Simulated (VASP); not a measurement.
# KSiH4 (P1) in VASP: further runs

Runs on KSiH4. Level: PBE. Tasks: single point, molecular dynamics.

All numbers are computed with VASP 6.6.1; they aren't measurements. Logs are shortened: lines on timing, memory, paths and dates and some standing lists are left out, and cuts for length are marked.

**1. The structure**

The typed cell holds 12 atoms: a = 4.961 Å, b = 4.857 Å, c = 6.928 Å, α = 90.74°, β = 90.37°, γ = 90.05°.

The cell was built by a generator and needn't be a form met in nature.

**2. Single point, PBE**

File INCAR:

```
  PREC = Accurate
  ENCUT = 520
  EDIFF = 1E-7
  ISMEAR = -1
  SIGMA = 0.1
  LREAL = False
  LASPH = True
  NELM = 100
  ALGO = Fast
  ISIF = 2
  LWAVE = False
  LCHARG = False
  GGA = PE
  NBANDS = 29
```

File KPOINTS:

```
regular mesh
0
Gamma
  3 3 2
```

File POSCAR:

```
KSiH4
1.0
    4.9611890000     -0.0023720000     -0.0161380000
   -0.0023720000      4.8565010000     -0.0317280000
   -0.0226400000     -0.0445120000      6.9279450000
K H Si
2 8 2
Direct
    0.7461453440      0.2430730667      0.2516565180
    0.2449128960      0.7548480809      0.7562573352
    0.2330710886      0.5386744545      0.1416512926
    0.9926832049      0.2622511883      0.6371880301
    0.2490277986      0.9738560307      0.1313599220
    0.5407340513      0.2441512781      0.6329372993
    0.7395053145      0.4699790912      0.8500813204
    0.4710887534      0.7603743165      0.3727355784
    0.7370204880      0.0108661691      0.8554400762
    0.0180182152      0.7350140751      0.3629998946
    0.7704952640      0.2325408343      0.7576873529
    0.2460358276      0.7609756392      0.2513784046
```

Potentials or basis: VASP PAW PBE potentials, release 64 (K_sv, H, Si).

Run with:

```sh
cat potpaw_PBE.64/K_sv/POTCAR potpaw_PBE.64/H/POTCAR potpaw_PBE.64/Si/POTCAR > POTCAR
mpirun -np 1 vasp_std > vasp.out
```

OUTCAR:

```text
PREC = Accurate
   ENCUT = 520
   EDIFF = 1E-7
   ISMEAR = -1
   LREAL = False
   LASPH = True
   NELM = 100
   ISIF = 2
   GGA = PE

 ion  position               nearest neighbor table
   1  0.746  0.243  0.252-  12 3.41  12 3.41  11 3.42
   2  0.245  0.755  0.756-  11 3.31  12 3.43  11 3.46
   3  0.233  0.539  0.142-  12 1.31
   4  0.993  0.262  0.637-  11 1.40
   5  0.249  0.974  0.131-  12 1.34
   6  0.541  0.244  0.633-  11 1.43
   7  0.740  0.470  0.850-  11 1.32
   8  0.471  0.760  0.373-  12 1.39
   9  0.737  0.011  0.855-  11 1.29
  10  0.018  0.735  0.363-  12 1.38
  11  0.770  0.233  0.758-   9 1.29   7 1.32   4 1.40   6 1.43   2 3.31   1 3.42   2 3.46
  12  0.246  0.761  0.251-   3 1.31   5 1.34  10 1.38   8 1.39   1 3.41   1 3.41   2 3.43

  LATTYP: Found a triclinic cell.
 ALAT       =     9.7888162664
 B/A-ratio  =     0.5068248989
 C/A-ratio  =     0.4961381527
 COS(alpha) =     0.0009452521
 COS(beta)  =     0.4874475856
 COS(gamma) =     0.5119066932

  Lattice vectors:

 A1 = (   4.9862010000,  -4.8143610000,  -6.9123550000)
 A2 = (   4.9611890000,  -0.0023720000,  -0.0161380000)
 A3 = (   0.0023720000,  -4.8565010000,   0.0317280000)

Analysis of symmetry for initial positions (statically):
=====================================================================
 Subroutine PRICEL returns:
 Original cell was already a primitive cell.

 Routine SETGRP: Setting up the symmetry group for a
 triclinic supercell.

 Subroutine GETGRP returns: Found  1 space group operations
 (whereof  1 operations were pure point group operations)
 out of a pool of  2 trial point group operations.

The static configuration has the point symmetry C_1 .

Analysis of symmetry for dynamics (positions and initial velocities):
=====================================================================
 Subroutine PRICEL returns:
 Original cell was already a primitive cell.

 Routine SETGRP: Setting up the symmetry group for a
 triclinic supercell.

 Subroutine GETGRP returns: Found  1 space group operations
 (whereof  1 operations were pure point group operations)
 out of a pool of  2 trial point group operations.

The dynamic configuration has the point symmetry C_1 .

 Subroutine INISYM returns: Found  1 space group operations
 (whereof  1 operations are pure point group operations),
 and found     1 'primitive' translations

----------------------------------------------------------------------------------------

                                     Primitive cell

  volume of cell :     166.9132

  direct lattice vectors                    reciprocal lattice vectors
     4.961189000 -0.002372000 -0.016138000     0.201566779  0.000102756  0.000659365
    -0.002372000  4.856501000 -0.031728000     0.000102757  0.205918259  0.001323359
    -0.022640000 -0.044512000  6.927945000     0.000470002  0.000943286  0.144350544

  length of vectors
     4.961215814  4.856605219  6.928124985     0.201567883  0.205922537  0.144354391

  position of ions in fractional coordinates (direct lattice)
     0.746145344  0.243073067  0.251656518
     0.244912896  0.754848081  0.756257335
     0.233071089  0.538674454  0.141651293
     0.992683205  0.262251188  0.637188030
     0.249027799  0.973856031  0.131359922
     0.540734051  0.244151278  0.632937299
     0.739505315  0.469979091  0.850081320
     0.471088753  0.760374316  0.372735578
     0.737020488  0.010866169  0.855440076
     0.018018215  0.735014075  0.362999895
     0.770495264  0.232540834  0.757687353
     0.246035828  0.760975639  0.251378405

  ion indices of the primitive-cell ions
   primitive index   ion index
                 1           1
                 2           2
                 3           3
                 4           4
                 5           5
                 6           6
                 7           7
                 8           8
                 9           9
                10          10
                11          11
                12          12

----------------------------------------------------------------------------------------

 KPOINTS: regular mesh

Automatic generation of k-mesh.
 Grid dimensions read from file:
 generate k-points for:    3    3    2

 Generating k-lattice:

  Cartesian coordinates                     Fractional coordinates (reciprocal lattice)
     0.067188926  0.000034252  0.000219788     0.333333333 -0.000000000 -0.000000000
     0.000034252  0.068639420  0.000441120    -0.000000000  0.333333333 -0.000000000
     0.000235001  0.000471643  0.072175272     0.000000000  0.000000000  0.500000000

  Length of vectors
     0.067189294  0.068640846  0.072177195

  Shift w.r.t. Gamma in fractional coordinates (k-lattice)
     0.000000000  0.000000000  0.000000000

 Subroutine IBZKPT returns following result:
 ===========================================

 Found     10 irreducible k-points:

 Following reciprocal coordinates:
            Coordinates               Weight
  0.000000  0.000000  0.000000      1.000000
  0.333333  0.000000  0.000000      2.000000
  0.000000  0.333333  0.000000      2.000000
  0.333333  0.333333  0.000000      2.000000
 -0.333333  0.333333 -0.000000      2.000000
  0.000000  0.000000  0.500000      1.000000
  0.333333  0.000000  0.500000      2.000000
  0.000000  0.333333  0.500000      2.000000
  0.333333  0.333333  0.500000      2.000000
 -0.333333  0.333333  0.500000      2.000000
   k-points           NKPTS =     10   k-points in BZ     NKDIM =     10   number of bands    NBANDS=     29
   number of dos      NEDOS =    301   number of ions     NIONS =     12
   total plane-waves  NPLWV =  77760
   dimension x,y,z NGX =    40 NGY =   36 NGZ =   54
   dimension x,y,z NGXF=    80 NGYF=   72 NGZF=  108
   ions per type =               2   8   2
   NGX,Y,Z   is equivalent  to a cutoff of  13.40, 12.32, 12.96 a.u.
   NGXF,Y,Z  is equivalent  to a cutoff of  26.81, 24.65, 25.92 a.u.
 SYSTEM =  unknown system
   PREC   = accura    normal or accurate (medium, high low for compatibility)
   ISTART =      0    job   : 0-new  1-cont  2-samecut
   ICHARG =      2    charge: 1-file 2-atom 10-const
   ISPIN  =      1    spin polarized calculation?
   LNONCOLLINEAR =      F non collinear calculations
   LSORBIT =      F    spin-orbit coupling
   LASPH  =      T    aspherical Exc in radial PAW
   ENCUT  =  520.0 eV  38.22 Ry    6.18 a.u.   9.22  9.03 12.88*2*pi/ulx,y,z
   NELM   =    100;   NELMIN=  2; NELMDL= -5     # of ELM steps
   EDIFF  = 0.1E-06   stopping-criterion for ELM
   LREAL  =      F    real-space projection
   EDIFFG = 0.1E-05   stopping-criterion for IOM
   NSW    =      0    number of steps for IOM
   IBRION =     -1    ionic relax: 0-MD 1-quasi-New 2-CG
   NFREE  =      0    steps in history (QN), initial steepest desc. (CG)
   ISIF   =      2    stress and relaxation
   ISYM   =      2    0-nonsym 1-usesym 2-fastsym
   POTIM  = 0.5000    time-step for ionic-motion
   TEBEG  =    0.0;   TEEND  =   0.0 temperature during run
   PSTRESS=    0.0 pullay stress
   NELECT =      34.0000    total number of electrons
   NUPDOWN=      -1.0000    fix difference up-down
   EMIN   =  10.00;   EMAX   =-10.00  energy-range for DOS
   EFERMI =   0.00;   METHOD = LEGACY
   ISMEAR =    -1;   SIGMA  =   0.10  broadening in eV -4-tet -1-fermi 0-gaus
   EFERMI_NEDOS =   21; number of points for ismear=-14 and -15
   IALGO  =     68    algorithm
   IMIX   =      4    mixing-type and parameters
     AMIX     =   0.40;   BMIX     =  1.00
     AMIX_MAG =   1.60;   BMIX_MAG =  1.00
  volume/ion in A,a.u.               =      13.91        93.87
  Fermi-wavevector in a.u.,A,eV,Ry     =   0.963247  1.820272 12.624089  0.927844
  Thomas-Fermi vector in A             =   2.092776
   LORBIT       =      0    0 simple, 1 ext, 2 COOP (PROOUT), +10 PAW based schemes
   GGA     = PE    functional components
   LHFCALC =     F    Hartree Fock is set to
   AEXX    =    0.0000 exact exchange contribution
   IVDW    =     0    specifies the selected vdW correction
   LEPSILON=     F    determine dielectric tensor
   LRPA    =     F    only Hartree local field effects (RPA)
 non-spin polarized calculation
 RMM-DIIS sequential band-by-band and
  energy-cutoff  :      520.00
  volume of cell :      166.91
 maximum number of plane-waves:      4512
 NGX is ok and might be reduce to    40
   NGX = 19   NGY = 19   NGZ = 25

 number of electron      33.9999998 magnetization

 Free energy of the ion-electron system (eV)
  ---------------------------------------------------
  ext. energy  EPLUGINS =         0.00000000
  ---------------------------------------------------
  free energy    TOTEN  =       -36.39984953 eV

  energy without entropy =      -36.30967176  energy(sigma->0) =      -36.35476065

 E-fermi :   3.3050     XC(G=0):  -7.7254

 val. band max:        3.1549835197   @ k =   0.3333   0.0000   0.0000
 cond. band min:       3.3170859921   @ k =   0.0000   0.3333   0.0000
 fundamental gap:      0.1621024724
 Fermi energy:         3.3050172103

 k-point     1 :       0.0000    0.0000    0.0000
  band No.  band energies     occupation
      1     -29.3820      2.00000
      2     -29.3598      2.00000
      3     -12.9478      2.00000
      4     -12.9142      2.00000
      5     -12.9056      2.00000
      6     -12.8818      2.00000
[... 21 lines left out ...]
     28       7.2628      0.00000
     29       7.5321      0.00000

 k-point     2 :       0.3333    0.0000    0.0000
  band No.  band energies     occupation
      1     -29.3812      2.00000
      2     -29.3593      2.00000
      3     -12.9636      2.00000
      4     -12.9507      2.00000
      5     -12.9243      2.00000
      6     -12.8953      2.00000
[... 248 lines left out ...]
 k-point    10 :      -0.3333    0.3333    0.5000
  band No.  band energies     occupation
      1     -29.3804      2.00000
      2     -29.3585      2.00000
      3     -12.9665      2.00000
      4     -12.9622      2.00000
      5     -12.9310      2.00000
      6     -12.9067      2.00000
[... 21 lines left out ...]
     28       7.6036      0.00000
     29       8.1467      0.00000

------------------------ aborting loop because EDIFF is reached ----------------------------------------

  FORCE on cell =-STRESS in cart. coord.  units (eV):
  Direction    XX          YY          ZZ          XY          YZ          ZX
  --------------------------------------------------------------------------------------
  -------------------------------------------------------------------------------------
  Total       10.0875553     18.3106957     14.1217996      0.5651344     -0.6839315     -1.3062303
  in kB       96.8290749    175.7618840    135.5532384      5.4246487     -6.5649660    -12.5383279
  external PRESSURE =     136.0480658 kB  Pullay stress =       0.0000000 kB

 VOLUME and BASIS-vectors are now :
 -----------------------------------------------------------------------------
  energy-cutoff  :      520.00
  volume of cell :      166.91
      direct lattice vectors                 reciprocal lattice vectors
     4.961189000 -0.002372000 -0.016138000     0.201566779  0.000102756  0.000659365
    -0.002372000  4.856501000 -0.031728000     0.000102757  0.205918259  0.001323359
    -0.022640000 -0.044512000  6.927945000     0.000470002  0.000943286  0.144350544

 POSITION                                       TOTAL-FORCE (eV/Angst)
 -----------------------------------------------------------------------------------
      3.69549      1.16751      1.72371        -0.014167      0.086062      0.071961
      1.19615      3.63168      5.21141         0.104274     -0.126122     -0.063963
      1.15182      2.60921      0.96050        -0.019024     -4.216112     -2.965950
      4.90984      1.24291      4.39006         2.231286     -0.013263     -1.673610
      1.23019      4.72310      0.87514        -0.005429      3.535563     -2.676754
      2.66777      1.15627      4.36848        -1.707261     -0.050052     -1.439256
      3.64847      2.24286      5.86247        -0.420717      4.074215      2.667399
      2.32692      3.67505      2.55056         2.198258     -0.031884      1.663927
      3.63710      0.01295      5.91420        -0.503960     -4.920234      3.291836
      0.07943      3.55340      2.49123        -2.577413      0.013675      1.931781
      3.80487      1.09378      5.22940         0.299967      0.942353     -2.965768
      1.21313      3.68391      1.71342         0.414186      0.705799      2.158397
 -----------------------------------------------------------------------------------
    total drift:                                0.000003     -0.000560      0.000117

  FREE ENERGIE OF THE ION-ELECTRON SYSTEM (eV)
  ---------------------------------------------------
  free  energy   TOTEN  =       -36.3998495307 eV

  energy  without entropy=      -36.3096717636  energy(sigma->0) =      -36.35476065
```

Wall time 77 s (1 thread of AMD EPYC 9R14 (Zen 4), shared host); peak memory 0.25 GiB.

Results:

| Property | Result |
| --- | --- |
| Free energy | -36.3998 eV |
| Pressure | 13.6 GPa |
| Largest force | 5.941 eV/Å |
| Band gap on the k mesh | none (metal or under the smearing width) |

Forces in eV/Å, atoms in the order of the input:
```
K   -0.014  0.086  0.072
K    0.104 -0.126 -0.064
H   -0.019 -4.216 -2.966
H    2.231 -0.013 -1.674
H   -0.005  3.536 -2.677
H   -1.707 -0.050 -1.439
H   -0.421  4.074  2.667
H    2.198 -0.032  1.664
H   -0.504 -4.920  3.292
H   -2.577  0.014  1.932
Si   0.300  0.942 -2.966
Si   0.414  0.706  2.158
```

Stress tensor (GPa, compression positive):
```
 9.68  0.54 -1.25
 0.54 17.58 -0.66
-1.25 -0.66 13.56
```

Caveat: the k mesh is coarse (spacing up to 0.45 Å⁻¹), so the values aren't converged; forces of over 1 eV/Å show positions far from the minimum, so gaps and moduli don't describe the material at rest.

**3. Single point, PBE**

File INCAR:

```
PREC = Accurate
ENCUT = 520
EDIFF = 1E-7
ISMEAR = -1
SIGMA = 0.1
LREAL = F
LASPH = T
NELM = 100
ALGO = Fast
ISIF = 2
LWAVE = F
LCHARG = T
GGA = PE
LELF = T
LVHAR = T
NBANDS = 29
```

File KPOINTS:

```
Automatic mesh
0
Gamma
  3 3 2
```

File POSCAR:

```
KSiH4
1.0
    4.9611890000     -0.0023720000     -0.0161380000
   -0.0023720000      4.8565010000     -0.0317280000
   -0.0226400000     -0.0445120000      6.9279450000
K H Si
2 8 2
Direct
    0.7484153986      0.2428054822      0.2510295131
    0.2452817625      0.7543517415      0.7559125295
    0.2269264378      0.5052272315      0.1169411692
    1.0203214716      0.2765113297      0.6135502085
    0.2423948329      1.0260375085      0.1112110281
    0.5149246894      0.2381345890      0.6226965412
    0.7353679240      0.5038142904      0.8647176598
    0.5110655062      0.7644808099      0.3995679848
    0.7258501129     -0.0383920025      0.8786952939
   -0.0166063945      0.7260556086      0.3808451566
    0.7691467381      0.2312793818      0.7569674012
    0.2444609542      0.7630597327      0.2533135685
```

Potentials or basis: VASP PAW PBE potentials, release 64 (K_sv, H, Si).

Run with:

```sh
cat potpaw_PBE.64/K_sv/POTCAR potpaw_PBE.64/H/POTCAR potpaw_PBE.64/Si/POTCAR > POTCAR
mpirun -np 1 vasp_std > vasp.out
```

It took 73 s on 1 thread of AMD EPYC 9R14 (Zen 4), shared host; peak memory 0.25 GiB.

It converged, with:

- Free energy: -38.9231 eV
- Pressure: -1.4 GPa
- Largest force: 0.998 eV/Å
- Band gap on the k mesh: none (metal or under the smearing width)

Forces in eV/Å, atoms in the order of the input:
```
K   -0.058  0.078  0.031
K    0.032 -0.101 -0.083
H    0.191  0.218  0.196
H   -0.475 -0.235  0.195
H   -0.077 -0.546  0.323
H    0.291 -0.056  0.133
H    0.003  0.078  0.330
H   -0.757 -0.150 -0.632
H    0.072  0.288  0.080
H    0.365  0.248 -0.120
Si   0.085 -0.072 -0.718
Si   0.330  0.249  0.264
```

Stress tensor (GPa, compression positive):
```
-1.96 -0.42 -0.57
-0.42 -0.73  0.74
-0.57  0.74 -1.54
```

Levels at points of the mesh, in eV from the Fermi level:
| k point | band 13 | band 14 | band 15 | band 16 | band 17 | band 18 | band 19 | band 20 | band 21 | band 22 |
| --- | --- | --- | --- | --- | --- | --- | --- | --- | --- | --- |
| (0.00, 0.00, 0.00) | -6.18 | -6.02 | -5.67 | -5.36 | -0.49 | -0.02 | 0.24 | 0.66 | 1.09 | 1.20 |
| (0.00, 0.00, 0.50) | -6.19 | -6.13 | -5.63 | -5.45 | -0.84 | -0.64 | 1.08 | 1.29 | 1.47 | 1.75 |

Caveat: the k mesh is coarse (spacing up to 0.45 Å⁻¹), so the values aren't converged.

(Continued in part 2 of 2.)
